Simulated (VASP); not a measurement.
These are LDA (Ceperley-Alder, Perdew-Zunger), VASP's LDA PAW potentials (set 64) (plane waves; VASP) values and carry that method's errors.

VASP ran on this input.

### POSCAR
```
TlBi2
1
    5.7086600000     0.0000000000     0.0000000000
   -2.8543300000     4.9438450000     0.0000000000
    0.0000000000     0.0000000000     3.3937600000
Tl Bi
1 2
Direct
 -0.0078890000  -0.0078860000  -0.0004990000
  0.6739590000   0.3378580000   0.4899020000
  0.3339300000   0.6700280000   0.5105970000
```

KPOINTS:
```
Automatic mesh
0
Gamma
6 6 8
0 0 0
```

### INCAR
```
ALGO = Normal
EDIFF = 1E-6
ENCUT = 300
ISIF = 2
ISMEAR = 0
LASPH = T
LCHARG = F
LMAXMIX = 4
LREAL = F
LWAVE = F
NELM = 100
PREC = Accurate
SIGMA = 0.136
SYSTEM = TlBi2
```

POTCAR, in this order: Tl_d Bi_d (LDA.64 set). Program: vasp_std.

At this cut-off the stress carries a Pulay error, which pulls relaxed volumes low. Unless said otherwise, spin-orbit coupling is left out, though it shifts the bands of the heavy elements here.

### Question
Predict the energy per atom (σ→0), pressure, largest force, band gap (on the k-mesh).

### Answer

- energy per atom (σ→0) = -4.013 eV/atom
- band gap (on the k-mesh) = none (metal, semimetal or under 0.01 eV)
- pressure = -36.6 kbar
- largest force = 0.099 eV/Å

OSZICAR:
```
...
DAV:   5    -0.120856153050E+02   -0.18996E-01   -0.18993E-01 10442   0.341E+00    0.220E+00
DAV:   6    -0.120556326810E+02    0.29983E-01   -0.54010E-02  8388   0.208E+00    0.152E+00
DAV:   7    -0.120477402198E+02    0.78925E-02   -0.29782E-02  8253   0.150E+00    0.421E-01
DAV:   8    -0.120472073769E+02    0.53284E-03   -0.29535E-03  8261   0.469E-01    0.269E-02
DAV:   9    -0.120472139957E+02   -0.66188E-05   -0.12264E-04  9761   0.758E-02    0.121E-02
DAV:  10    -0.120472141445E+02   -0.14877E-06   -0.14453E-05  9325   0.411E-02    0.449E-03
DAV:  11    -0.120472137888E+02    0.35572E-06   -0.20061E-06  5573   0.132E-02
   1 F= -.12047214E+02 E0= -.12038943E+02  d E =-.165415E-01
```

The structure comes from a computed database's TlBi2 entry (P6/mmm); how it stands against other phases isn't given here. The cell was not relaxed at this level, atoms are displaced from their ideal sites. The electron count is odd and the run is not spin-polarised, which forces a metal.
